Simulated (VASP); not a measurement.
# How strain moves the gap of PbSe (Clausthalite)

How do the gap and the pressure of PbSe (Clausthalite) answer to a change of volume or shape? All runs use r2SCAN. Left out of this account: 1 further run (fields: a reference on another mesh). The start is a cell from a database of measured crystal structures.

Calculated with VASP 6.6.1; r2SCAN; plane waves and PAW (Pb_d, Se).

### Step 1. The structure

Symmetry: Fm-3m, No. 225, cubic system. The conventional cell has a = 6.121 Å, b = 6.121 Å, c = 6.121 Å, α = 90.00°, β = 90.00°, γ = 90.00°. Nearest to Pb lie 6 Se at 3.06 Å. Se has 6 Pb at 3.06 Å nearest. Farther neighbours and most contacts between anions are not listed.

### Step 2. Bands, cell as listed

The mesh alone shows little of the dispersion and can miss band extrema, so KPOINTS_OPT adds a path through the symmetry points after the self-consistent cycle. r2SCAN adds the kinetic-energy density, costs more than a GGA and is run with LASPH.

INCAR

```
SYSTEM = PbSe
PREC = Accurate
ENCUT = 400
EDIFF = 1E-06
NELM = 100
ISMEAR = -1
SIGMA = 0.05
LREAL = .FALSE.
ALGO = Normal
METAGGA = R2SCAN
LASPH = .TRUE.
NBANDS = 22
LORBIT = 11
LWAVE = .FALSE.
LCHARG = .FALSE.
KPAR = 2
```

POSCAR

```
PbSe
1.0
    0.0000000000      3.0606500000      3.0606500000
    3.0606500000      0.0000000000      3.0606500000
    3.0606500000      3.0606500000      0.0000000000
Pb Se
1 1
Direct
    0.0000000000      0.0000000000      0.0000000000
    0.5000000000      0.5000000000      0.5000000000
```

KPOINTS

```
Automatic mesh
0
Gamma
7 7 7
0 0 0
```

KPOINTS_OPT

```
Line mode
16
Line-mode
Reciprocal
  0.00000000   0.00000000   0.00000000 GAMMA
  0.50000000   0.00000000   0.50000000 X

  0.50000000   0.00000000   0.50000000 X
  0.50000000   0.25000000   0.75000000 W

  0.50000000   0.25000000   0.75000000 W
  0.37500000   0.37500000   0.75000000 K

  0.37500000   0.37500000   0.75000000 K
  0.00000000   0.00000000   0.00000000 GAMMA

  0.00000000   0.00000000   0.00000000 GAMMA
  0.50000000   0.50000000   0.50000000 L

  0.50000000   0.50000000   0.50000000 L
  0.62500000   0.25000000   0.62500000 U

  0.62500000   0.25000000   0.62500000 U
  0.50000000   0.25000000   0.75000000 W

  0.50000000   0.25000000   0.75000000 W
  0.50000000   0.50000000   0.50000000 L

  0.50000000   0.50000000   0.50000000 L
  0.37500000   0.37500000   0.75000000 K

  0.62500000   0.25000000   0.62500000 U
  0.50000000   0.00000000   0.50000000 X
```

The projector-augmented-wave data sets are Pb_d and Se (PBE family, release 64).

Command:

```sh
> mpirun -np 2 vasp_std
```

The log of the run:

```text
[banner, memory and clock lines left out]
running    2 mpi-ranks, on    1 nodes
 distrk:  each k-point on    1 cores,    2 groups
 distr:  one band on    1 cores,    1 groups

 POSCAR found type information on POSCAR PbSe
 POSCAR found :  2 types and       2 ions
|                                                                             |
|               ----> ADVICE to this user running VASP <----                  |
|                                                                             |
|     You enforced a specific xc type in the INCAR file but a different       |
|     [... a line on the potential file left out ...]
|     I HOPE YOU KNOW WHAT YOU ARE DOING!                                     |
|                                                                             |

 LDA part: xc-table for (None), standard interpolation
 POSCAR, INCAR and KPOINTS ok, starting setup
 FFT: planning ... GRIDC
 FFT: planning ... GRID_SOFT
 FFT: planning ... GRID
 WAVECAR not read
 entering main loop
       N       E                     dE             d eps       ncg     rms          rms(c)
DAV:   1     0.949630953799E+02    0.94963E+02   -0.77861E+03   894   0.761E+02
DAV:   2    -0.644352764720E+02   -0.15940E+03   -0.15073E+03   958   0.256E+02
DAV:   3    -0.763661263817E+02   -0.11931E+02   -0.11851E+02  1070   0.750E+01
DAV:   4    -0.766543274917E+02   -0.28820E+00   -0.28805E+00  1072   0.123E+01
DAV:   5    -0.766649126298E+02   -0.10585E-01   -0.10585E-01  1206   0.233E+00    0.302E+00
DAV:   6    -0.719318048518E+02    0.47331E+01   -0.15571E+00  1068   0.181E+01    0.213E+00
DAV:   7    -0.719170572234E+02    0.14748E-01   -0.21410E-01  1054   0.313E+00    0.116E+00
DAV:   8    -0.719270536063E+02   -0.99964E-02   -0.13210E-02  1092   0.109E+00    0.586E-01
DAV:   9    -0.719310644274E+02   -0.40108E-02   -0.69431E-03   982   0.761E-01    0.190E-01
DAV:  10    -0.719309302813E+02    0.13415E-03   -0.18616E-04  1194   0.138E-01    0.126E-01
DAV:  11    -0.719309375484E+02   -0.72671E-05   -0.77944E-04  1226   0.305E-01    0.435E-02
DAV:  12    -0.719309013644E+02    0.36184E-04   -0.95803E-05  1196   0.113E-01    0.117E-02
DAV:  13    -0.719309014961E+02   -0.13165E-06   -0.89061E-06  1276   0.295E-02
   1 F= -.71930901E+02 E0= -.71930901E+02  d E =-.143798E-05
 Start KPOINTS_OPT (optional k-point list driver)
k-point batch [1-20\160]
       N       E                     dE             ncg
DAV:   1     0.838423863673E+03   -0.67356E+04      888
DAV:   2    -0.244941552584E+04   -0.32878E+04      994
DAV:   3    -0.270036093627E+04   -0.25095E+03     1068
DAV:   4    -0.270660310793E+04   -0.62422E+01     1064
DAV:   5    -0.270683650740E+04   -0.23340E+00     1230
DAV:   6    -0.270684821638E+04   -0.11709E-01     1256
DAV:   7    -0.270684832850E+04   -0.11212E-03     1226
DAV:   8    -0.270684833086E+04   -0.23570E-05      946
DAV:   9    -0.270684833104E+04   -0.18627E-06      768
[...]
k-point batch [141-160\160]
       N       E                     dE             ncg
DAV:   1     0.584632151444E+03   -0.11539E+05      888
DAV:   2    -0.254410245767E+04   -0.31287E+04      972
DAV:   3    -0.278381208448E+04   -0.23971E+03     1164
DAV:   4    -0.278927324581E+04   -0.54612E+01     1062
DAV:   5    -0.278947854306E+04   -0.20530E+00     1244
DAV:   6    -0.278948674959E+04   -0.82065E-02     1196
DAV:   7    -0.278948680848E+04   -0.58894E-04     1256
DAV:   8    -0.278948680926E+04   -0.77989E-06      900
```

It took 2.2 min on 2 MPI ranks of Intel Xeon Platinum 8259CL at 2.50GHz (Skylake/Cascade Lake), shared host; peak memory 0.34 GiB.

Lines that name or quote the potential files are left out of all logs, and their timing lines are given in words.

From OUTCAR (step 2):

```text
ion  position               nearest neighbor table
   1  0.000  0.000  0.000-   2 3.06   2 3.06   2 3.06   2 3.06   2 3.06   2 3.06
   2  0.500  0.500  0.500-   1 3.06   1 3.06   1 3.06   1 3.06   1 3.06   1 3.06

  LATTYP: Found a face centered cubic cell.
 ALAT       =     6.1213000000

 Subroutine GETGRP returns: Found 48 space group operations
 (whereof 48 operations were pure point group operations)

The static configuration has the point symmetry O_h .

 Found     20 irreducible k-points:

   k-points           NKPTS =     20   k-points in BZ     NKDIM =     20   number of bands    NBANDS=     22

   dimension x,y,z NGX =    28 NGY =   28 NGZ =   28
   dimension x,y,z NGXF=    56 NGYF=   56 NGZF=   56

   ENCUT  =  400.0 eV  29.40 Ry    5.42 a.u.   7.06  7.06  7.06*2*pi/ulx,y,z

   NELECT =      20.0000    total number of electrons

 k-points in reciprocal lattice and weights: Automatic mesh
   0.00000000  0.00000000  0.00000000       0.003
   0.14285714  0.00000000  0.00000000       0.023
   0.28571429  0.00000000  0.00000000       0.023
   0.42857143  0.00000000  0.00000000       0.023
   0.14285714  0.14285714  0.00000000       0.017
   0.28571429  0.14285714  0.00000000       0.070
   0.42857143  0.14285714  0.00000000       0.070
  -0.42857143  0.14285714  0.00000000       0.070
  -0.28571429  0.14285714  0.00000000       0.070
[...]
-0.42857143  0.42857143  0.14285714       0.070
  -0.28571429  0.42857143  0.14285714       0.070

 average (electrostatic) potential at core
       1 -98.5080       2 -57.2660

 E-fermi :   5.2463

 k-point     1 :       0.0000    0.0000    0.0000
  band No.  band energies     occupation
    ...
      6      -9.2339      2.00000
      7      -1.4346      2.00000
      8       2.8869      2.00000
      9       2.8869      2.00000
     10       2.8869      2.00000
     11       9.9570      0.00000
     12       9.9570      0.00000
     13       9.9570      0.00000
     14      11.8743      0.00000
     15      11.8743      0.00000
    ...

 k-point     2 :       0.1429    0.0000    0.0000
  band No.  band energies     occupation
    ...
      6      -9.0746      2.00000
      7      -1.9979      2.00000
      8       2.9440      2.00000
      9       2.9440      2.00000
     10       3.2972      2.00000
     11       8.6547      0.00000
     12       9.0884      0.00000
     13       9.0884      0.00000
     14      11.6616      0.00000
     15      12.3253      0.00000
    ...

 k-point     3 :       0.2857    0.0000    0.0000
  band No.  band energies     occupation
    ...
      6      -8.6533      2.00000
      7      -3.1197      2.00000
      8       3.1033      2.00000
      9       3.1033      2.00000
     10       4.0369      2.00000
     11       6.9728      0.00000
     12       7.7847      0.00000
     13       7.7847      0.00000
     14      12.0844      0.00000
     15      13.4646      0.00000
    ...

  Total        0.5194245      0.5194245      0.5194245      0.0000000     -0.0000000     -0.0000000
  in kB       14.5131600     14.5131600     14.5131600      0.0000000     -0.0000000     -0.0000000
  external PRESSURE =      14.5131600 kB  Pullay stress =       0.0000000 kB

  energy-cutoff  :      400.00
  volume of cell :       57.34
      direct lattice vectors                 reciprocal lattice vectors
     0.000000000  3.060650000  3.060650000    -0.163363991  0.163363991  0.163363991
     3.060650000  0.000000000  3.060650000     0.163363991 -0.163363991  0.163363991
     3.060650000  3.060650000  0.000000000     0.163363991  0.163363991 -0.163363991

 POSITION                                       TOTAL-FORCE (eV/Angst)
 -----------------------------------------------------------------------------------
      0.00000      0.00000      0.00000         0.000000      0.000000     -0.000000
      3.06065      3.06065      3.06065        -0.000000      0.000000      0.000000
 -----------------------------------------------------------------------------------
    total drift:                               -0.000000      0.000000      0.000000

  FREE ENERGIE OF THE ION-ELECTRON SYSTEM (eV)
  ---------------------------------------------------
  free  energy   TOTEN  =       -71.9309014961 eV

  energy  without entropy=      -71.9309000581  energy(sigma->0) =      -71.93090078

 total charge
# of ion       s       p       d       tot
------------------------------------------
    1        1.476   0.516   9.835  11.827
    2        1.461   2.394   0.017   3.873
--------------------------------------------------
tot          2.937   2.910   9.852  15.699

[... 3 further parts left out ...]
```

Spin-orbit coupling is off here; with elements this heavy it splits and shifts levels by tenths of an eV or more. The PAW data sets were made with PBE, which is usual practice but a small mismatch for other functionals.

This step gave:

- SCF cycles: 13
- electrons: 20
- bands: 22
- irreducible k-points: 20
- symmetry operations: 48
- free energy (TOTEN): -71.9309 eV
- Fermi energy: 5.246 eV
- pressure: 1.451 GPa
- metallic: no
- least gap on mesh and path: 0.5789 eV
- least direct gap on mesh and path: 0.5789 eV
- valence top at k: 0.5, 0.5, 0.5
- conduction bottom at k: 0.5, 0.5, 0.5
- least direct gap at k: 0.5, 0.5, 0.5

The electronic bands at the labelled points (eV, zero at the valence-band top; v1 is the highest filled band, c1 the lowest empty one):

```
          point     v4     v3     v2     v1    c1    c2    c3    c4
              Γ  -6.36  -2.03  -2.03  -2.03  5.04  5.04  5.04  6.95
0.53 of the way  -7.60  -2.83  -2.83  -2.00  2.93  4.79  5.15  5.15
              X  -7.55  -5.16  -3.40  -3.40  4.02  5.99  5.99  6.47
0.53 of the way  -7.97  -4.92  -3.77  -2.23  3.95  4.49  6.07  6.62
              W  -8.24  -4.40  -4.40  -0.89  2.16  5.30  5.30  8.19
0.47 of the way  -8.25  -4.64  -3.82  -1.42  2.72  4.82  5.66  7.08
              K  -8.26  -4.75  -2.88  -2.47  3.69  4.29  5.82  6.23
0.47 of the way  -8.12  -3.17  -1.53  -0.44  1.44  2.32  4.54  7.73
              Γ  -6.36  -2.03  -2.03  -2.03  5.04  5.04  5.04  6.95
0.47 of the way  -7.62  -1.89  -1.89  -1.16  2.62  3.31  3.31  6.88
              L  -9.07  -1.61  -1.61   0.00  0.58  1.91  1.91  9.08
0.47 of the way  -8.84  -3.16  -2.11  -1.29  1.94  2.73  4.00  8.02
              U  -8.26  -4.75  -2.88  -2.47  3.69  4.29  5.82  6.23
0.47 of the way  -8.25  -4.67  -3.71  -1.55  2.86  4.74  5.70  6.91
              W  -8.24  -4.40  -4.40  -0.89  2.16  5.30  5.30  8.19
0.47 of the way  -8.68  -3.50  -3.14  -0.90  1.71  3.89  4.55  8.02
              L  -9.07  -1.61  -1.61   0.00  0.58  1.91  1.91  9.08
0.53 of the way  -8.77  -3.45  -2.22  -1.48  2.21  2.93  4.35  7.78
              K  -8.26  -4.75  -2.88  -2.47  3.69  4.29  5.82  6.23
      jump to U  -8.26  -4.75  -2.88  -2.47  3.69  4.29  5.82  6.23
0.53 of the way  -7.77  -5.07  -3.28  -3.16  4.16  5.50  5.73  6.31
              X  -7.55  -5.16  -3.40  -3.40  4.02  5.99  5.99  6.47
```

Of the projections kept (Pb, Se), the largest for each band there; the rest of the weight can lie on other orbitals:

```
point       v4       v3       v2       v1       c1       c2       c3       c4
    Γ  Pb 0.69  Se 0.86  Se 0.86  Se 0.86  Pb 0.84  Pb 0.84  Pb 0.84  Se 0.53
    X  Pb 0.93  Se 0.66  Se 0.75  Se 0.75  Pb 0.55  Pb 0.61  Pb 0.61  Se 0.65
    W  Pb 0.94  Se 0.69  Se 0.69  Se 0.81  Pb 0.86  Se 0.68  Se 0.68  Pb 0.74
    K  Pb 0.93  Se 0.68  Se 0.78  Se 0.61  Se 0.53  Pb 0.65  Se 0.66  Pb 0.75
    Γ  Pb 0.69  Se 0.86  Se 0.86  Se 0.86  Pb 0.84  Pb 0.84  Pb 0.84  Se 0.53
    L  Pb 0.89  Se 0.94  Se 0.94  Se 0.61  Pb 0.70  Pb 0.91  Pb 0.91  Se 0.72
```

The electronic bands as a text plot (rows in eV, shown from -8.0 to 6.6 only):

```
    6.3 | +     ++++    +                      +             ++++
    5.7 |  +   ++ + ++++++                    ++++           ++++
    5.1 |+++++++     +++  +++   ++++         +   ++++       + +
    4.5 |     ++   ++   +    +++   ++          ++   ++     +   +
    3.8 |     + +++      +      +   ++      + ++            +++ +
    3.2 | +         +   +++    +     ++      ++ +    ++   + +
    2.6 |  + +       + +  +++ ++       +   +++   +    ++ +++
    2.0 |   +         +    + ++       + +++++     +++  +++ +
    1.4 |                   ++         +   +         ++   +
    0.8 |                               +++            +++
    0.2 |                                **             *
   -0.4 |                    *         **  *           * *
   -1.0 |  **        **    ** **      *     *    ******   *
   -1.6 | *         *  *  * *****   ******** *  *      *****
   -2.2 |*** *          ****   ******      *****      ** * ***
   -2.8 |   ***    *     *    *               **     **   * ***
   -3.4 |      *****    *   **              *   *   **     *   **
   -4.1 |      *    ****   *                 *   * **       *
   -4.7 |       *   *******                   *****          **
   -5.3 |        ***                                           **
   -5.9 |
   -6.5 |**                     ****
   -7.1 |  **                  *    **
   -7.7 |    *******          *       *                        **
         Γ       X    W  K        Γ      L     U  W     L   K|U X
```

The gap is 0.58 eV, direct at L.

(Part 1 of 5 ends here.)

[Lines on the potential files, build, host, timing and source positions are cut from VASP's logs without a mark.]

[Logs are printed without paths, hosts, clocks, repeated set-up lines and the standing remarks that a program may print on its own settings, such as how far it seeks lower states.]

[Hosts, paths, dates, database ids (printed as entryN), source tags and the programs' standing remarks are cut or masked in the printed files.]

[A measured line is paired with the nearest computed mode of its activity, which favours agreement.]

[In band tables of VASP the shares of atoms and orbitals are scaled to a sum of 1 inside the atoms' spheres.]
